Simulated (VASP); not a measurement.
These are revTPSS meta-GGA, VASP's PBE PAW potentials (set 64) (plane waves; VASP) values and carry that method's errors.

Input for VASP

### INCAR
```
SYSTEM  =  P atom
PREC  =  Normal; ENCUT  =  520; LREAL  =  .FALSE.
LASPH  =  .TRUE.; ISYM  =  0
EDIFF  =  1E-6; NELM  =  200; ALGO  =  All
LMIXTAU  =  .TRUE.
ISMEAR  =  0; SIGMA  =  0.01
METAGGA  =  RTPSS
ISPIN  =  2; MAGMOM  =  3; NUPDOWN  =  3
LWAVE  =  .FALSE.; LCHARG  =  .FALSE.; LORBIT  =  10
```

POSCAR:
```
P atom
1
   12.0000000000     0.0000000000     0.0000000000
    0.0000000000    12.5000000000     0.0000000000
    0.0000000000     0.0000000000    13.0000000000
P
1
Direct
  0.0000000000   0.0000000000   0.0000000000
```

File KPOINTS:
```
kpoints
0
Gamma
 1 1 1
0 0 0
```

POTCAR, in this order: P (PBE.64 set). Program: vasp_gam. Read from the step before: WAVECAR.

Output of the run:

### OSZICAR
```
       N       E                     dE             d eps       ncg     rms           ort
SDA:   1    -0.310532084580E+01   -0.31053E+01    0.00000E+00     8   0.508E-01   0.000E+00
CGA:   2    -0.312261271790E+01   -0.17292E-01   -0.17289E-01     8   0.920E-02   0.387E-04
CGA:   3    -0.312543439316E+01   -0.28217E-02   -0.28218E-02     8   0.151E-02  -0.261E-05
CGA:   4    -0.312592661947E+01   -0.49223E-03   -0.49261E-03     8   0.327E-03  -0.398E-05
CGA:   5    -0.312604513779E+01   -0.11852E-03   -0.11870E-03     8   0.889E-04  -0.156E-05
CGA:   6    -0.312607742648E+01   -0.32289E-04   -0.32602E-04     8   0.188E-04  -0.252E-05
CGA:   7    -0.312608342170E+01   -0.59952E-05   -0.60071E-05     8   0.276E-05  -0.168E-06
CGA:   8    -0.312608433161E+01   -0.90990E-06   -0.89632E-06     8   0.412E-06   0.220E-06
   1 F= -.31260843E+01 E0= -.31260843E+01  d E =-.504889E-14  mag=     3.0000
```

File OUTCAR:
```
------------------------ aborting loop because EDIFF is reached ----------------------------------------
  FORCE on cell =-STRESS in cart. coord.  units (eV):
  Direction    XX          YY          ZZ          XY          YZ          ZX
  --------------------------------------------------------------------------------------
  Total       -0.0013852     -0.0016890     -0.0015353     -0.0000002     -0.0000001     -0.0000000
  in kB       -0.0011381     -0.0013878     -0.0012615     -0.0000001     -0.0000001     -0.0000000
  external PRESSURE =      -0.0012625 kB  Pullay stress =       0.0000000 kB
  volume of cell :     1950.00
      direct lattice vectors                 reciprocal lattice vectors
    12.000000000  0.000000000  0.000000000     0.083333333  0.000000000  0.000000000
     0.000000000 12.500000000  0.000000000     0.000000000  0.080000000  0.000000000
     0.000000000  0.000000000 13.000000000     0.000000000  0.000000000  0.076923077
 POSITION                                       TOTAL-FORCE (eV/Angst)
 -----------------------------------------------------------------------------------
      0.00000      0.00000      0.00000         0.000000     -0.000001      0.000000
 -----------------------------------------------------------------------------------
    total drift:                                0.000000     -0.000001      0.000000
  FREE ENERGIE OF THE ION-ELECTRON SYSTEM (eV)
  ---------------------------------------------------
  free  energy   TOTEN  =        -3.1260843316 eV

  energy  without entropy=       -3.1260843316  energy(sigma->0) =       -3.12608433

 total charge

# of ion       s       p       d       tot
------------------------------------------
    1        1.141   1.213   0.000   2.354

 magnetization (x)

# of ion       s       p       d       tot
------------------------------------------
    1        0.027   1.213   0.000   1.239
```
(Selected blocks of OUTCAR.)

The atom is in its quartet ground state, with three unpaired electrons in a half-filled p shell.

The cell is a free atom in a box.
